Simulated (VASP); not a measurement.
These are PBE GGA, VASP's PBE PAW potentials (set 64) (plane waves; VASP) values and carry that method's errors.

VASP input:

KPOINTS:
```
Automatic mesh
0
Gamma
5 3 5
0 0 0
```

POSCAR:
```
TiO2
5.149120
  1.0000000000   0.0000000000   0.0000000000
  0.0000000000   1.7855866634   0.0000000000
  0.0000000000   0.0000000000   1.0602044621
Ti O
8 16
Cart
  0.1379100000   0.6625062197   0.4268171124
  0.8620900000   1.1230804436   0.6333873498
  0.3620900000   1.1230804436   0.9569193434
  0.6379100000   0.6625062197   0.1032851187
  0.6379100000   0.2302871120   0.6333873498
  0.3620900000   1.5552995514   0.4268171124
  0.8620900000   1.5552995514   0.1032851187
  0.1379100000   0.2302871120   0.9569193434
  0.4647100000   0.4815905790   0.4134691382
  0.5352900000   1.3039960844   0.6467353239
  0.0352900000   1.3039960844   0.9435713692
  0.9647100000   0.4815905790   0.1166330929
  0.9647100000   0.4112027527   0.6467353239
  0.0352900000   1.3743839106   0.4134691382
  0.5352900000   1.3743839106   0.1166330929
  0.4647100000   0.4112027527   0.9435713692
  0.8166300000   0.0187129482   0.9024354361
  0.1833700000   1.7668737151   0.1577690260
  0.6833700000   1.7668737151   0.3723332051
  0.3166300000   0.0187129482   0.6878712571
  0.3166300000   0.8740803834   0.1577690260
  0.6833700000   0.9115062799   0.9024354361
  0.1833700000   0.9115062799   0.6878712571
  0.8166300000   0.8740803834   0.3723332051
```

INCAR:
```
# general
SYSTEM =TiO2
PREC   =Accurate
ENCUT  =400
LREAL  =Auto
LASPH  =.TRUE.

# electronic loop
EDIFF  =1E-12
NELM   =100
ALGO   =Normal
LMAXMIX=4

# smearing
ISMEAR =-1
SIGMA  =0.01

# functional
GGA    =PE

# ions
ISIF   =2

# output
LWAVE  =.FALSE.
LCHARG =.FALSE.
```

POTCAR, in this order: Ti_sv O (PBE.64 set). Program: vasp_std.

What VASP printed:

File OSZICAR:
```
       N       E                     dE             d eps       ncg     rms          rms(c)
DAV:   1     0.290393621673E+04    0.29039E+04   -0.81068E+04  4140   0.168E+03
DAV:   2     0.383611592213E+03   -0.25203E+04   -0.24040E+04  4143   0.565E+02
DAV:   3    -0.228506483719E+03   -0.61212E+03   -0.59396E+03  4900   0.246E+02
DAV:   4    -0.279689488041E+03   -0.51183E+02   -0.51030E+02  5840   0.791E+01
DAV:   5    -0.283421319966E+03   -0.37318E+01   -0.37306E+01  6584   0.168E+01    0.650E+01
DAV:   6    -0.216850147366E+03    0.66571E+02   -0.43902E+02  5666   0.101E+02    0.251E+01
DAV:   7    -0.215914025008E+03    0.93612E+00   -0.68623E+01  5920   0.324E+01    0.155E+01
DAV:   8    -0.216067391436E+03   -0.15337E+00   -0.17321E+01  5654   0.197E+01    0.860E+00
DAV:   9    -0.215254106126E+03    0.81329E+00   -0.83516E+00  5760   0.130E+01    0.254E+00
DAV:  10    -0.215249427896E+03    0.46782E-02   -0.64440E-01  6273   0.315E+00    0.552E-01
DAV:  11    -0.215245425735E+03    0.40022E-02   -0.52029E-02  5712   0.904E-01    0.201E-01
DAV:  12    -0.215245920758E+03   -0.49502E-03   -0.28741E-03  5781   0.236E-01    0.105E-01
DAV:  13    -0.215245906269E+03    0.14490E-04   -0.12180E-03  6072   0.129E-01    0.416E-02
DAV:  14    -0.215245895888E+03    0.10381E-04   -0.17250E-04  6013   0.570E-02    0.358E-02
DAV:  15    -0.215245883028E+03    0.12860E-04   -0.17532E-04  6016   0.482E-02    0.104E-02
DAV:  16    -0.215245883617E+03   -0.58903E-06   -0.23438E-05  6024   0.185E-02    0.103E-02
DAV:  17    -0.215245883847E+03   -0.23021E-06   -0.39376E-06  5888   0.871E-03    0.397E-03
DAV:  18    -0.215245883788E+03    0.59223E-07   -0.13174E-06  5992   0.552E-03    0.262E-03
DAV:  19    -0.215245884009E+03   -0.22130E-06   -0.48862E-07  5904   0.331E-03    0.755E-04
DAV:  20    -0.215245884020E+03   -0.10579E-07   -0.60221E-08  6336   0.773E-04    0.737E-04
DAV:  21    -0.215245883994E+03    0.25266E-07   -0.22495E-08  6176   0.572E-04    0.348E-04
DAV:  22    -0.215245884004E+03   -0.96006E-08   -0.11886E-08  6112   0.398E-04    0.129E-04
DAV:  23    -0.215245884007E+03   -0.29177E-08   -0.13257E-09  6624   0.140E-04    0.442E-05
DAV:  24    -0.215245884008E+03   -0.12260E-08   -0.12673E-10  7592   0.412E-05    0.161E-05
DAV:  25    -0.215245884011E+03   -0.28376E-08   -0.15395E-11  7904   0.149E-05    0.850E-06
DAV:  26    -0.215245884011E+03    0.83674E-10   -0.50571E-12  8232   0.102E-05    0.304E-06
DAV:  27    -0.215245884011E+03   -0.15280E-09   -0.14459E-11  7440   0.336E-06    0.874E-07
DAV:  28    -0.215245884011E+03    0.16735E-09    0.31947E-12  7664   0.166E-06    0.167E-06
DAV:  29    -0.215245884011E+03   -0.10550E-09    0.42311E-13  7560   0.108E-06    0.769E-07
DAV:  30    -0.215245884011E+03   -0.14188E-09   -0.13332E-11  7472   0.777E-07    0.186E-07
DAV:  31    -0.215245884011E+03    0.15643E-09    0.34107E-12  7472   0.246E-07    0.134E-07
DAV:  32    -0.215245884011E+03    0.43656E-10    0.82689E-13  7264   0.884E-08    0.500E-08
DAV:  33    -0.215245884011E+03    0.13097E-09    0.14641E-11  7320   0.260E-08    0.433E-08
DAV:  34    -0.215245884011E+03   -0.18190E-09    0.30745E-11  6784   0.291E-08    0.173E-08
DAV:  35    -0.215245884011E+03    0.80036E-10   -0.18575E-12  7352   0.173E-08    0.575E-09
DAV:  36    -0.215245884011E+03    0.47294E-10   -0.29048E-11  7144   0.755E-09    0.153E-09
DAV:  37    -0.215245884011E+03   -0.10914E-10    0.11545E-11  6616   0.298E-09    0.156E-09
DAV:  38    -0.215245884011E+03   -0.94587E-10    0.62541E-12  6888   0.128E-09    0.112E-09
DAV:  39    -0.215245884011E+03    0.43656E-10    0.99764E-12  6704   0.115E-09    0.357E-10
DAV:  40    -0.215245884011E+03    0.28012E-09    0.15422E-11  6704   0.671E-10    0.132E-10
DAV:  41    -0.215245884011E+03   -0.40018E-10    0.80316E-12  6824   0.355E-10    0.941E-11
DAV:  42    -0.215245884011E+03   -0.12369E-09    0.14494E-11  6688   0.218E-10    0.529E-11
DAV:  43    -0.215245884011E+03    0.00000E+00    0.23435E-12  6672   0.137E-10
   1 F= -.21524588E+03 E0= -.21524588E+03  d E =-.154574E-14
```

### OUTCAR
```
------------------------ aborting loop because EDIFF is reached ----------------------------------------
  FORCE on cell =-STRESS in cart. coord.  units (eV):
  Direction    XX          YY          ZZ          XY          YZ          ZX
  --------------------------------------------------------------------------------------
  Total       -3.1296557     -3.3031874     -3.2752225      0.0000000      0.0000000      0.0000000
  in kB      -19.4016002    -20.4773710    -20.3040087      0.0000000      0.0000000      0.0000000
  external PRESSURE =     -20.0609933 kB  Pullay stress =       0.0000000 kB
  volume of cell :      258.45
      direct lattice vectors                 reciprocal lattice vectors
     5.149120000  0.000000000  0.000000000     0.194207942  0.000000000  0.000000000
     0.000000000  9.194200000  0.000000000     0.000000000  0.108764221  0.000000000
     0.000000000  0.000000000  5.459120000     0.000000000  0.000000000  0.183179707
 POSITION                                       TOTAL-FORCE (eV/Angst)
 -----------------------------------------------------------------------------------
      0.71012      3.41132      2.19773         0.046257     -0.012011      0.076445
      4.43900      5.78288      3.26139        -0.046257      0.012011     -0.076445
      1.86444      5.78288      4.92729        -0.046257      0.012011      0.076445
      3.28468      3.41132      0.53183         0.046257     -0.012011     -0.076445
      3.28468      1.18578      3.26139         0.046257      0.012011     -0.076445
      1.86444      8.00842      2.19773        -0.046257     -0.012011      0.076445
      4.43900      8.00842      0.53183        -0.046257     -0.012011     -0.076445
      0.71012      1.18578      4.92729         0.046257      0.012011      0.076445
      2.39285      2.47977      2.12900        -0.010067     -0.030570      0.046184
      2.75627      6.71443      3.33012         0.010067      0.030570     -0.046184
      0.18171      6.71443      4.85856         0.010067      0.030570      0.046184
      4.96741      2.47977      0.60056        -0.010067     -0.030570     -0.046184
      4.96741      2.11733      3.33012        -0.010067      0.030570     -0.046184
      0.18171      7.07687      2.12900         0.010067     -0.030570      0.046184
      2.75627      7.07687      0.60056         0.010067     -0.030570     -0.046184
      2.39285      2.11733      4.85856        -0.010067      0.030570      0.046184
      4.20493      0.09636      4.64675        -0.064104     -0.084995      0.003743
      0.94419      9.09784      0.81237         0.064104      0.084995     -0.003743
      3.51875      9.09784      1.91719         0.064104      0.084995      0.003743
      1.63037      0.09636      3.54193        -0.064104     -0.084995     -0.003743
      1.63037      4.50074      0.81237        -0.064104      0.084995     -0.003743
      3.51875      4.69346      4.64675         0.064104     -0.084995      0.003743
      0.94419      4.69346      3.54193         0.064104     -0.084995     -0.003743
      4.20493      4.50074      1.91719        -0.064104      0.084995      0.003743
 -----------------------------------------------------------------------------------
    total drift:                                0.000000      0.000000     -0.000000
  FREE ENERGIE OF THE ION-ELECTRON SYSTEM (eV)
  ---------------------------------------------------
  free  energy   TOTEN  =      -215.2458840108 eV

  energy  without entropy=     -215.2458840108  energy(sigma->0) =     -215.24588401
```
(Selected blocks of OUTCAR.)

OUTCAR:
```
 val. band max:        4.0861768954   @ k =   0.0000   0.0000   0.0000

 cond. band min:       6.3712709653   @ k =   0.0000   0.0000   0.0000


 Fermi energy:         4.3790263420

 k-point     1 :       0.0000    0.0000    0.0000
  band No.  band energies     occupation
      1     -52.4107      2.00000
      2     -52.4016      2.00000
      3     -52.3880      2.00000
      4     -52.3788      2.00000
      5     -52.3780      2.00000
      6     -52.3779      2.00000
      7     -52.3597      2.00000
      8     -52.3593      2.00000
      9     -28.8661      2.00000
     10     -28.8290      2.00000
     11     -28.8237      2.00000
     12     -28.8219      2.00000
     13     -28.7956      2.00000
     14     -28.7564      2.00000
     15     -28.7437      2.00000
     16     -28.6999      2.00000
     17     -28.6758      2.00000
     18     -28.6608      2.00000
     19     -28.6605      2.00000
     20     -28.6501      2.00000
     21     -28.6395      2.00000
     22     -28.6268      2.00000
     23     -28.6208      2.00000
     24     -28.5869      2.00000
     25     -28.5788      2.00000
     26     -28.5751      2.00000
     27     -28.5657      2.00000
     28     -28.5384      2.00000
     29     -28.5365      2.00000
     30     -28.5360      2.00000
     31     -28.5356      2.00000
     32     -28.5272      2.00000
     33     -13.6940      2.00000
     34     -12.9986      2.00000
     35     -12.9822      2.00000
     36     -12.6557      2.00000
     37     -12.4315      2.00000
     38     -12.3735      2.00000
     39     -12.3696      2.00000
     40     -12.3591      2.00000
     41     -12.2780      2.00000
     42     -12.2550      2.00000
     43     -12.1739      2.00000
     44     -12.1718      2.00000
     45     -12.1674      2.00000
     46     -12.0902      2.00000
     47     -11.9859      2.00000
     48     -11.9078      2.00000
     49      -0.7630      2.00000
     50      -0.7574      2.00000
     51      -0.4211      2.00000
...
```

At this cut-off the stress carries a Pulay error, which pulls relaxed volumes low.

The structure comes from a computed database's entry for brookite TiO2 (space group Pbca). The cell was not relaxed at this level. The run is one of a series of settings (EDIFF = 1E-12 against the base run), some of them coarse on purpose.
